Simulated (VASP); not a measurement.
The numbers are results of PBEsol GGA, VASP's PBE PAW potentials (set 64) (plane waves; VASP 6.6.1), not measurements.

VASP input:

File POSCAR:
```
AlNi3
1
    3.4878200000     0.0000000000     0.0000000000
    0.0000000000     4.9325220000     0.0000000000
    0.0000000000     0.0000000000    16.2279000000
Al Ni
3 9
Direct
  0.0000000000   0.6250000000   0.3848620000
  0.0000000000   0.1250000000   0.5383750000
  0.0000000000   0.6250000000   0.6918890000
  0.5000000000   0.3750000000   0.3081110000
  0.0000000000   0.1250000000   0.3848620000
  0.5000000000   0.8750000000   0.3081110000
  0.5000000000   0.8750000000   0.4616190000
  0.0000000000   0.6250000000   0.5383750000
  0.5000000000   0.3750000000   0.4616190000
  0.5000000000   0.3750000000   0.6151320000
  0.0000000000   0.1250000000   0.6918890000
  0.5000000000   0.8750000000   0.6151320000
```

**INCAR**
```
SYSTEM = AlNi3
PREC = Accurate; ENCUT = 300; LREAL = F
LASPH = T
EDIFF = 1E-6; NELM = 100; ALGO = Normal
LMAXMIX = 4
ISMEAR = 0; SIGMA = 0.136
GGA = PS
ISPIN = 2
ISIF = 2
LWAVE = F; LCHARG = F; LORBIT = 11
DIPOL = 0.5 0.5 0.5
LDIPOL = T; IDIPOL = 3
```

KPOINTS:
```
Automatic mesh
0
Gamma
7 5 1
0 0 0
```

POTCAR, in this order: Al Ni (PBE.64 set). Program: vasp_std. The INCAR's line for the spin-polarised start is left out here.

The resulting files:

**OSZICAR**
```
       N       E                     dE             d eps       ncg     rms          rms(c)
DAV:   1     0.570146821916E+03    0.57015E+03   -0.31380E+04  3296   0.105E+03
DAV:   2    -0.301358929176E+02   -0.60028E+03   -0.56805E+03  3276   0.288E+02
DAV:   3    -0.774791127572E+02   -0.47343E+02   -0.44959E+02  3576   0.110E+02
DAV:   4    -0.785012048130E+02   -0.10221E+01   -0.10166E+01  3728   0.168E+01
DAV:   5    -0.785318598211E+02   -0.30655E-01   -0.30649E-01  4344   0.219E+00    0.404E+01
DAV:   6    -0.106512552786E+03   -0.27981E+02   -0.28099E+02  3888   0.238E+02    0.679E+01
DAV:   7    -0.839440650988E+02    0.22568E+02   -0.15789E+02  4200   0.143E+02    0.501E+01
DAV:   8    -0.719808451876E+02    0.11963E+02   -0.85919E+01  3888   0.115E+02    0.407E+01
DAV:   9    -0.705978825804E+02    0.13830E+01   -0.88866E+01  3796   0.918E+01    0.327E+01
DAV:  10    -0.656715066088E+02    0.49264E+01   -0.41927E+01  4188   0.823E+01    0.226E+01
DAV:  11    -0.626277523185E+02    0.30438E+01   -0.15760E+01  3984   0.680E+01    0.163E+01
DAV:  12    -0.622626953490E+02    0.36506E+00   -0.85923E+00  3780   0.465E+01    0.133E+01
DAV:  13    -0.619772669794E+02    0.28543E+00   -0.55327E+00  3500   0.344E+01    0.963E+00
DAV:  14    -0.629477690754E+02   -0.97050E+00   -0.23647E+00  4000   0.224E+01    0.120E+01
DAV:  15    -0.626414869812E+02    0.30628E+00   -0.25223E+00  3560   0.292E+01    0.102E+01
DAV:  16    -0.630614967914E+02   -0.42001E+00   -0.39866E+00  3708   0.302E+01    0.970E+00
DAV:  17    -0.635767003822E+02   -0.51520E+00   -0.80672E-01  3488   0.131E+01    0.438E+00
DAV:  18    -0.652118914258E+02   -0.16352E+01   -0.14978E+00  3744   0.950E+00    0.413E+00
DAV:  19    -0.657727968650E+02   -0.56091E+00   -0.94267E-01  3604   0.965E+00    0.279E+00
DAV:  20    -0.662340319073E+02   -0.46124E+00   -0.86582E-01  3472   0.583E+00    0.119E+00
DAV:  21    -0.664781803645E+02   -0.24415E+00   -0.30504E-01  3492   0.402E+00    0.130E+00
DAV:  22    -0.666698557094E+02   -0.19168E+00   -0.18858E-01  3504   0.325E+00    0.708E-01
DAV:  23    -0.668205315468E+02   -0.15068E+00   -0.10055E-01  3468   0.152E+00    0.367E-01
DAV:  24    -0.669551555157E+02   -0.13462E+00   -0.44327E-02  3456   0.939E-01    0.333E-01
DAV:  25    -0.670406539922E+02   -0.85498E-01   -0.29437E-02  3480   0.735E-01    0.342E-01
DAV:  26    -0.671109610413E+02   -0.70307E-01   -0.12080E-02  3416   0.511E-01    0.216E-01
DAV:  27    -0.671649495492E+02   -0.53989E-01   -0.14454E-02  3448   0.486E-01    0.164E-01
DAV:  28    -0.671924026334E+02   -0.27453E-01   -0.41345E-03  3504   0.414E-01    0.111E-01
DAV:  29    -0.672115731376E+02   -0.19171E-01   -0.31072E-03  3620   0.328E-01    0.139E-01
DAV:  30    -0.672163125368E+02   -0.47394E-02   -0.87317E-04  3468   0.130E-01    0.137E-01
DAV:  31    -0.672168902886E+02   -0.57775E-03   -0.16666E-04  3524   0.897E-02    0.906E-02
DAV:  32    -0.672171014866E+02   -0.21120E-03   -0.63764E-05  3648   0.665E-02    0.429E-02
DAV:  33    -0.672172505834E+02   -0.14910E-03   -0.58783E-05  3504   0.447E-02    0.149E-02
DAV:  34    -0.672173749358E+02   -0.12435E-03   -0.32639E-05  3472   0.420E-02    0.337E-02
DAV:  35    -0.672173990771E+02   -0.24141E-04   -0.15828E-05  3424   0.364E-02    0.217E-02
DAV:  36    -0.672174405342E+02   -0.41457E-04   -0.60953E-06  3184   0.128E-02    0.213E-02
DAV:  37    -0.672175097578E+02   -0.69224E-04   -0.78122E-06  3192   0.161E-02    0.124E-02
DAV:  38    -0.672175343972E+02   -0.24639E-04   -0.32975E-06  2768   0.143E-02    0.349E-03
DAV:  39    -0.672175449091E+02   -0.10512E-04   -0.20424E-06  2644   0.549E-03    0.295E-03
DAV:  40    -0.672175454575E+02   -0.54840E-06   -0.13589E-07  2328   0.441E-03
   1 F= -.67217545E+02 E0= -.67157354E+02  d E =-.120384E+00  mag=     2.1005
```

File OUTCAR:
```
------------------------ aborting loop because EDIFF is reached ----------------------------------------
  FORCE on cell =-STRESS in cart. coord.  units (eV):
  Direction    XX          YY          ZZ          XY          YZ          ZX
  --------------------------------------------------------------------------------------
  Total       -4.3345473     -2.4789898     -2.9214098      0.0000000      0.0000000      0.0000000
  in kB      -24.8753337    -14.2265601    -16.7655439      0.0000000      0.0000000      0.0000000
  external PRESSURE =     -18.6224792 kB  Pullay stress =       0.0000000 kB
  volume of cell :      279.18
      direct lattice vectors                 reciprocal lattice vectors
     3.487820000  0.000000000  0.000000000     0.286712044  0.000000000  0.000000000
     0.000000000  4.932522000  0.000000000     0.000000000  0.202736045  0.000000000
     0.000000000  0.000000000 16.227900000     0.000000000  0.000000000  0.061622268
 POSITION                                       TOTAL-FORCE (eV/Angst)
 -----------------------------------------------------------------------------------
      0.00000      3.08283      6.24550         0.000000      0.000000     -0.457426
      0.00000      0.61657      8.73670         0.000000      0.000000      0.105410
      0.00000      3.08283     11.22791         0.000000      0.000000     -0.311490
      1.74391      1.84970      4.99999         0.000000     -0.010604      0.635083
      0.00000      0.61657      6.24550         0.000000      0.000000     -0.603089
      1.74391      4.31596      4.99999         0.000000      0.010604      0.635083
      1.74391      4.31596      7.49111         0.000000     -0.077791     -0.146983
      0.00000      3.08283      8.73670         0.000000      0.000000     -0.090524
      1.74391      1.84970      7.49111         0.000000      0.077791     -0.146983
      1.74391      1.84970      9.98230         0.000000      0.070062      0.463837
      0.00000      0.61657     11.22791         0.000000      0.000000     -0.546756
      1.74391      4.31596      9.98230         0.000000     -0.070062      0.463837
 -----------------------------------------------------------------------------------
    total drift:                               -0.000000      0.000000      0.000008
  FREE ENERGIE OF THE ION-ELECTRON SYSTEM (eV)
  ---------------------------------------------------
  free  energy   TOTEN  =       -67.2175454575 eV

  energy  without entropy=      -67.0971617800  energy(sigma->0) =      -67.15735362

 total charge

# of ion       s       p       d       tot
------------------------------------------
    1        0.413   0.413   0.000   0.827
    2        0.409   0.420   0.000   0.830
    3        0.455   0.339   0.000   0.794
    4        0.472   0.314   8.392   9.179
    5        0.508   0.520   8.367   9.395
    6        0.472   0.314   8.392   9.179
    7        0.517   0.564   8.396   9.476
    8        0.519   0.568   8.396   9.482
    9        0.517   0.564   8.396   9.476
   10        0.515   0.538   8.385   9.439
   11        0.475   0.346   8.398   9.219
   12        0.515   0.538   8.385   9.439
--------------------------------------------------
tot          5.787   5.439  75.507  86.733

 magnetization (x)

# of ion       s       p       d       tot
------------------------------------------
    1       -0.001  -0.009   0.000  -0.009
    2       -0.000  -0.006   0.000  -0.006
    3       -0.002  -0.007   0.000  -0.009
    4        0.001  -0.000   0.345   0.346
    5       -0.003  -0.009   0.294   0.282
    6        0.001  -0.000   0.345   0.346
    7       -0.002  -0.010   0.251   0.239
    8       -0.003  -0.009   0.205   0.194
    9       -0.002  -0.010   0.251   0.239
   10        0.000  -0.006   0.167   0.160
   11       -0.001   0.003   0.197   0.199
   12        0.000  -0.006   0.167   0.160
--------------------------------------------------
tot         -0.012  -0.069   2.222   2.142
```
(Selected blocks of OUTCAR.)

At this cut-off the stress carries a Pulay error, which pulls relaxed volumes low. The cell holds a wide vacuum, so values per volume refer to the whole cell. The run has a spin-polarised start.

The cell is a sheet with vacuum, built from a database entry that may be metastable or hypothetical.
